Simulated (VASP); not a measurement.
# Band-edge properties of Pb2C, part 2 of 3

Aim: the gap of Pb2C, the masses at its band edges and their response to strain. The cell is generated by rule, not measured, and may not be a known phase.

VASP 6.6.1, plane waves and PAW; the level of theory is named at each step.

So far. Step 3 (Bands on a dense mesh): At 142.0 GPa the cell is away from the equilibrium volume of this level: left free, it would expand.

The structure was built from a prototype and need not be the compound's stable phase.

### 4. Bands with spin-orbit coupling

This step: PBEsol, spin-orbit coupling; plane waves and PAW (C, Pb_d); invented cell (VASP 6.6.1).

Spin-orbit coupling can split and shift the band edges, more so for heavy elements, so the bands are solved again with spinors.

Input file INCAR:

```
SYSTEM = Pb2C
PREC = Accurate
ENCUT = 520
EDIFF = 1E-06
NELM = 100
ISMEAR = 0
SIGMA = 0.02
LREAL = .FALSE.
ALGO = Normal
GGA = PS
LNONCOLLINEAR = .TRUE.
MAGMOM = 0 0 0 0 0 0 0 0 0
NBANDS = 44
GGA_COMPAT = .FALSE.
LASPH = .TRUE.
LSORBIT = .TRUE.
LORBIT = 11
LWAVE = .FALSE.
LCHARG = .FALSE.
KPAR = 4
ISIF = 2
```

Input file POSCAR:

```
Pb2C
1.0
    0.0000000000      2.6760200000      2.6760200000
    2.6760200000      0.0000000000      2.6760200000
    2.6760200000      2.6760200000      0.0000000000
C Pb
1 2
Direct
    0.0000000000      0.0000000000      0.0000000000
    0.2500000000      0.2500000000      0.2500000000
    0.7500000000      0.7500000000      0.7500000000
```

Input file KPOINTS:

```
Automatic mesh
0
Gamma
10 10 10
0 0 0
```

Input file KPOINTS_OPT:

```
Line mode
16
Line-mode
Reciprocal
  0.00000000   0.00000000   0.00000000 GAMMA
  0.50000000   0.00000000   0.50000000 X

  0.50000000   0.00000000   0.50000000 X
  0.50000000   0.25000000   0.75000000 W

  0.50000000   0.25000000   0.75000000 W
  0.37500000   0.37500000   0.75000000 K

  0.37500000   0.37500000   0.75000000 K
  0.00000000   0.00000000   0.00000000 GAMMA

  0.00000000   0.00000000   0.00000000 GAMMA
  0.50000000   0.50000000   0.50000000 L

  0.50000000   0.50000000   0.50000000 L
  0.62500000   0.25000000   0.62500000 U

  0.62500000   0.25000000   0.62500000 U
  0.50000000   0.25000000   0.75000000 W

  0.50000000   0.25000000   0.75000000 W
  0.50000000   0.50000000   0.50000000 L

  0.50000000   0.50000000   0.50000000 L
  0.37500000   0.37500000   0.75000000 K

  0.62500000   0.25000000   0.62500000 U
  0.50000000   0.00000000   0.50000000 X
```

The projector-augmented-wave data sets are C and Pb_d (PBE family, release 64).

On the command line:

```sh
$ mpirun -np 4 vasp_ncl
```

The program printed:

```text
[... set-up lines as in an earlier step ...]
 entering main loop
       N       E                     dE             d eps       ncg     rms          rms(c)
DAV:   1     0.433713753491E+03    0.43371E+03   -0.15053E+04  4136   0.213E+03
DAV:   2     0.486976915229E+02   -0.38502E+03   -0.37129E+03  4140   0.553E+02
DAV:   3    -0.535318645582E+01   -0.54051E+02   -0.51302E+02  4720   0.232E+02
DAV:   4    -0.880993853236E+01   -0.34568E+01   -0.33379E+01  5488   0.598E+01
DAV:   5    -0.888802349712E+01   -0.78085E-01   -0.77970E-01  6416   0.949E+00    0.735E+00
DAV:   6    -0.682234470170E+01    0.20657E+01   -0.41838E+00  5760   0.334E+01    0.195E+00
DAV:   7    -0.684952224929E+01   -0.27178E-01   -0.11422E+00  4996   0.743E+00    0.152E+00
DAV:   8    -0.681218278079E+01    0.37339E-01   -0.10490E-01  6448   0.256E+00    0.543E-01
DAV:   9    -0.680361387739E+01    0.85689E-02   -0.97559E-03  6380   0.136E+00    0.207E-01
DAV:  10    -0.680352842176E+01    0.85456E-04   -0.19062E-03  6272   0.290E-01    0.704E-02
DAV:  11    -0.680348247759E+01    0.45944E-04   -0.12753E-04  5576   0.903E-02    0.176E-02
DAV:  12    -0.680347665048E+01    0.58271E-05   -0.20620E-05  6012   0.423E-02    0.646E-03
DAV:  13    -0.680347572110E+01    0.92937E-06   -0.42968E-06  5268   0.274E-02
   1 F= -.68034757E+01 E0= -.68033294E+01  d E =-.292604E-03  mag=    -0.0000    -0.0000    -0.0000
 Start KPOINTS_OPT (optional k-point list driver)
k-point batch [1-47\160]
       N       E                     dE             ncg
DAV:   1     0.228614951739E+05   -0.22727E+05     4136
DAV:   2     0.490358206972E+04   -0.17958E+05     4144
DAV:   3     0.246836375430E+04   -0.24352E+04     4840
DAV:   4     0.233565293434E+04   -0.13271E+03     5476
DAV:   5     0.233239646918E+04   -0.32565E+01     6536
DAV:   6     0.233234820078E+04   -0.48268E-01     6448
DAV:   7     0.233234709163E+04   -0.11092E-02     6560
DAV:   8     0.233234705820E+04   -0.33438E-04     6284
DAV:   9     0.233234705749E+04   -0.70181E-06     3592
[...]
k-point batch [142-160\160]
       N       E                     dE             ncg
DAV:   1     0.390537105696E+05   -0.13624E+05     1680
DAV:   2     0.317531345447E+05   -0.73006E+04     1672
DAV:   3     0.307932957571E+05   -0.95984E+03     1936
DAV:   4     0.307441415859E+05   -0.49154E+02     2212
DAV:   5     0.307430084361E+05   -0.11331E+01     2684
DAV:   6     0.307429921389E+05   -0.16297E-01     2556
DAV:   7     0.307429916987E+05   -0.44020E-03     2680
DAV:   8     0.307429916858E+05   -0.12848E-04     2536
DAV:   9     0.307429916856E+05   -0.28812E-06     1496
```

Wall time 1.7 min (4 MPI ranks of AMD EPYC 9R45, shared host); peak memory 1.4 GiB.

OUTCAR, selected parts (step 4):

```text
The static configuration has the point symmetry O_h .

 Found     47 irreducible k-points:

   k-points           NKPTS =     47   k-points in BZ     NKDIM =     47   number of bands    NBANDS=     44

   NELECT =      32.0000    total number of electrons

 E-fermi :  15.9220

 k-point     1 :       0.0000    0.0000    0.0000
  band No.  band energies     occupation
    ...
     32      13.3025      1.00000
     33      15.6529      1.00000
     34      15.6529      1.00000
     35      15.6529      1.00000
     36      15.6529      1.00000
     37      16.0961      0.00000
     38      16.0961      0.00000
     39      21.4717      0.00000
     40      21.4717      0.00000
     41      22.6714      0.00000
    ...

 k-point     2 :       0.1000    0.0000    0.0000
  band No.  band energies     occupation
    ...
     30      13.0266      1.00000
     31      14.1650      1.00000
     32      14.1650      1.00000
     33      14.7182      1.00000
     34      14.7182      1.00000
     35      16.0691      0.00000
     36      16.0691      0.00000
     37      18.1389      0.00000
     38      18.1389      0.00000
     39      21.3779      0.00000
    ...

  Total       33.5557452     33.5557452     33.5557452      0.0000000      0.0000000      0.0000000
  in kB     1402.7471988   1402.7471988   1402.7471988      0.0000000      0.0000000      0.0000000
  external PRESSURE =    1402.7471988 kB  Pullay stress =       0.0000000 kB

 POSITION                                       TOTAL-FORCE (eV/Angst)
 -----------------------------------------------------------------------------------
      0.00000      0.00000      0.00000         0.000000      0.000000     -0.000000
      1.33801      1.33801      1.33801        -0.000000     -0.000000      0.000000
      4.01403      4.01403      4.01403         0.000000      0.000000      0.000000
 -----------------------------------------------------------------------------------
    total drift:                                0.000000      0.000000      0.000000

  FREE ENERGIE OF THE ION-ELECTRON SYSTEM (eV)
  ---------------------------------------------------
  free  energy   TOTEN  =        -6.8034757211 eV

  energy  without entropy=       -6.8031831171  energy(sigma->0) =       -6.80332942

 Spin-Orbit-Coupling matrix elements
 Ion:    1  E_soc:     -0.0003367
 Ion:    2  E_soc:     -1.1288976
 Ion:    3  E_soc:     -1.1288976

 total charge
# of ion       s       p       d       tot
------------------------------------------
    1        1.045   1.382   0.000   2.427
    2        1.408   1.261   9.997  12.665
    3        1.408   1.261   9.997  12.665
--------------------------------------------------
tot          3.860   3.904  19.993  27.756

 magnetization (x)
# of ion       s       p       d       tot
------------------------------------------
    1       -0.000   0.000   0.000   0.000
    2        0.000   0.000   0.000   0.000
    3        0.000   0.000   0.000   0.000
--------------------------------------------------
tot          0.000   0.000   0.000   0.000

 magnetization (y)
# of ion       s       p       d       tot
------------------------------------------
    1       -0.000   0.000   0.000   0.000
    2       -0.000   0.000   0.000  -0.000
    3        0.000   0.000   0.000   0.000
--------------------------------------------------
tot         -0.000   0.000   0.000   0.000

 magnetization (z)
# of ion       s       p       d       tot
------------------------------------------
    1       -0.000  -0.000   0.000  -0.000
    2        0.000   0.000  -0.000   0.000
    3        0.000   0.000  -0.000   0.000
--------------------------------------------------
tot          0.000  -0.000  -0.000   0.000

[... 7 parts as in an earlier step ...]

[... 5 further parts left out ...]
```

LASPH is switched on together with spin-orbit coupling, so the change from the scalar run holds both.

Numbers from this step:

| Property | Result |
| --- | --- |
| SCF cycles | 13 |
| bands | 44 |
| irreducible k-points | 47 |
| free energy (TOTEN) | -6.803 eV |
| energy at zero smearing | -6.803 eV |
| Fermi energy | 15.92 eV |
| pressure | 140.3 GPa |

The spin moment in the PAW sphere vanishes on all atoms.

On-site spin-orbit energy by atom:

```csv
atom,on-site spin-orbit energy (eV)
C1,0.00
Pb2,-1.13
Pb3,-1.13
```

Electronic bands along the path, in eV, zero at the Fermi level; # counts the bands kept:

```csv
point,#9,#10,#11,#12,#13,#14,#15,#16
Γ,-2.62,-2.62,-0.27,-0.27,-0.27,-0.27,0.17,0.17
0.53 of the way,-2.11,-2.11,1.88,1.88,2.11,2.11,2.50,2.50
X,-2.74,-2.74,2.63,2.63,4.61,4.61,5.34,5.34
0.47 of the way,-1.77,-1.77,2.10,2.10,3.45,3.45,5.27,5.27
W,-0.18,-0.18,0.58,0.58,0.99,0.99,6.13,6.13
0.47 of the way,0.19,0.19,1.08,1.08,2.01,2.01,5.31,5.31
K,0.12,0.12,1.65,1.65,3.18,3.18,4.22,4.22
0.53 of the way,-1.02,-1.02,0.16,0.16,1.42,1.42,4.11,4.11
Γ,-2.62,-2.62,-0.27,-0.27,-0.27,-0.27,0.17,0.17
0.47 of the way,-0.59,-0.59,-0.31,-0.31,1.14,1.14,2.93,2.93
L,0.21,0.21,1.51,1.51,1.97,1.97,2.44,2.44
0.53 of the way,-0.09,-0.09,1.88,1.88,2.47,2.47,4.18,4.18
U,0.12,0.12,1.65,1.65,3.18,3.18,4.22,4.22
0.53 of the way,0.19,0.19,1.08,1.08,2.01,2.01,5.31,5.31
W,-0.18,-0.18,0.58,0.58,0.99,0.99,6.13,6.13
0.47 of the way,-0.63,-0.63,1.80,1.80,2.60,2.60,4.37,4.37
L,0.21,0.21,1.51,1.51,1.97,1.97,2.44,2.44
0.53 of the way,-0.09,-0.09,1.88,1.88,2.47,2.47,4.18,4.18
K,0.12,0.12,1.65,1.65,3.18,3.18,4.22,4.22
jump to U,0.12,0.12,1.65,1.65,3.18,3.18,4.22,4.22
0.47 of the way,-1.91,-1.91,2.32,2.32,4.14,4.14,4.83,4.83
X,-2.74,-2.74,2.63,2.63,4.61,4.61,5.34,5.34
```

Of the projections kept (C, Pb), the largest for each band there; the rest of the weight can lie on other orbitals:

```csv
point,#9,#10,#11,#12,#13,#14,#15,#16
Γ,C 0.66,C 0.66,Pb 1.00,Pb 1.00,Pb 1.00,Pb 1.00,Pb 1.00,Pb 1.00
X,Pb 0.67,Pb 0.67,C 0.77,C 0.77,C 0.58,C 0.58,C 0.52,C 0.52
W,Pb 0.64,Pb 0.64,Pb 0.65,Pb 0.65,C 0.57,C 0.57,Pb 0.64,Pb 0.64
K,Pb 0.63,Pb 0.63,C 0.63,C 0.63,Pb 0.56,Pb 0.56,Pb 0.57,Pb 0.57
Γ,C 0.66,C 0.66,Pb 1.00,Pb 1.00,Pb 1.00,Pb 1.00,Pb 1.00,Pb 1.00
L,Pb 1.00,Pb 1.00,Pb 1.00,Pb 1.00,Pb 0.77,Pb 0.77,C 0.57,C 0.57
```

### 5. Orbitals for bands with HSE06

This step: PBE; plane waves and PAW (C, Pb_d); invented cell (VASP 6.6.1).

The hybrid starts from PBE orbitals, which saves many expensive cycles.

Input file INCAR:

```
SYSTEM = Pb2C
PREC = Accurate
ENCUT = 520
EDIFF = 1E-05
NELM = 100
ISMEAR = 0
SIGMA = 0.02
LREAL = .FALSE.
ALGO = Normal
GGA = PE
NBANDS = 22
LORBIT = 11
LWAVE = .TRUE.
LCHARG = .FALSE.
KPAR = 4
```

POSCAR is that of step 4.

Input file KPOINTS:

```
Automatic mesh
0
Gamma
6 6 6
0 0 0
```

On the command line:

```sh
$ mpirun -np 4 vasp_std
```

The program printed:

```text
[banner, memory and clock lines left out]
running    4 mpi-ranks, on    1 nodes
 distrk:  each k-point on    1 cores,    4 groups
 distr:  one band on    1 cores,    1 groups

 POSCAR found type information on POSCAR C Pb
 POSCAR found :  2 types and       3 ions
 LDA part: xc-table for (Slater+PW92), standard interpolation
 POSCAR, INCAR and KPOINTS ok, starting setup
 FFT: planning ... GRIDC
 FFT: planning ... GRID_SOFT
 FFT: planning ... GRID
 WAVECAR not read
 entering main loop
       N       E                     dE             d eps       ncg     rms          rms(c)
DAV:   1     0.348728378534E+03    0.34873E+03   -0.16503E+04   704   0.214E+03
DAV:   2     0.224524078320E+02   -0.32628E+03   -0.31520E+03   716   0.477E+02
DAV:   3    -0.491834128535E+01   -0.27371E+02   -0.25865E+02   936   0.162E+02
DAV:   4    -0.580546236770E+01   -0.88712E+00   -0.88275E+00   830   0.279E+01
DAV:   5    -0.583527865049E+01   -0.29816E-01   -0.29811E-01  1012   0.482E+00    0.804E+00
DAV:   6    -0.350523712455E+01    0.23300E+01   -0.57498E+00  1058   0.345E+01    0.218E+00
DAV:   7    -0.349421843310E+01    0.11019E-01   -0.95421E-01   810   0.648E+00    0.156E+00
DAV:   8    -0.345915712452E+01    0.35061E-01   -0.13944E-01  1098   0.293E+00    0.467E-01
DAV:   9    -0.345014447542E+01    0.90126E-02   -0.12996E-02  1116   0.155E+00    0.161E-01
DAV:  10    -0.344992817169E+01    0.21630E-03   -0.40227E-03  1076   0.415E-01    0.282E-02
DAV:  11    -0.344994067337E+01   -0.12502E-04   -0.21411E-04   864   0.992E-02    0.342E-02
DAV:  12    -0.344993274500E+01    0.79284E-05   -0.10510E-05   566   0.372E-02
   1 F= -.34499327E+01 E0= -.34496261E+01  d E =-.613190E-03
 writing wavefunctions
```

The job ended after 3.2 s (4 MPI ranks; peak memory 0.52 GiB).

Parts of OUTCAR (step 5):

```text
   k-points           NKPTS =     16   k-points in BZ     NKDIM =     16   number of bands    NBANDS=     22

   NELECT =      32.0000    total number of electrons

 E-fermi :  16.3726

 k-point     1 :       0.0000    0.0000    0.0000
  band No.  band energies     occupation
    ...
     15      13.4433      2.00000
     16      14.9898      2.00000
     17      14.9898      2.00000
     18      14.9898      2.00000
     19      16.2855      2.00000
     20      22.5303      0.00000
     21      22.5303      0.00000
     22      22.5303      0.00000

  Total       35.8306351     35.8306351     35.8306351      0.0000000     -0.0000000      0.0000000
  in kB     1497.8455314   1497.8455314   1497.8455314      0.0000000     -0.0000000      0.0000000
  external PRESSURE =    1497.8455314 kB  Pullay stress =       0.0000000 kB

 POSITION                                       TOTAL-FORCE (eV/Angst)
 -----------------------------------------------------------------------------------
      0.00000      0.00000      0.00000         0.000000     -0.000000      0.000000
      1.33801      1.33801      1.33801        -0.000000     -0.000000     -0.000000
      4.01403      4.01403      4.01403         0.000000      0.000000      0.000000
 -----------------------------------------------------------------------------------
    total drift:                                0.000000      0.000000      0.000000

  FREE ENERGIE OF THE ION-ELECTRON SYSTEM (eV)
  ---------------------------------------------------
  free  energy   TOTEN  =        -3.4499327450 eV

  energy  without entropy=       -3.4493195545  energy(sigma->0) =       -3.44962615

[... 6 parts as in an earlier step ...]

[... 10 further parts left out ...]
```

The k-mesh is coarse for a metal.

Numbers from this step:

- SCF cycles: 12
- bands: 22
- irreducible k-points: 16
- free energy (TOTEN): -3.450 eV
- energy at zero smearing: -3.450 eV
- Fermi energy: 16.37 eV
- pressure: 149.8 GPa

The run ends at a pressure of 149.78 GPa.

(Continued in part 3 of 3.)

[Lines on the potential files, build, host, timing and source positions are cut from VASP's logs without a mark.]

[Logs are printed without paths, hosts, clocks, repeated set-up lines and the standing remarks that a program may print on its own settings, such as how far it seeks lower states.]

[Hosts, paths, dates, database ids (printed as entryN), source tags and the programs' standing remarks are cut or masked in the printed files.]

[In band tables of VASP the shares of atoms and orbitals are scaled to a sum of 1 inside the atoms' spheres.]
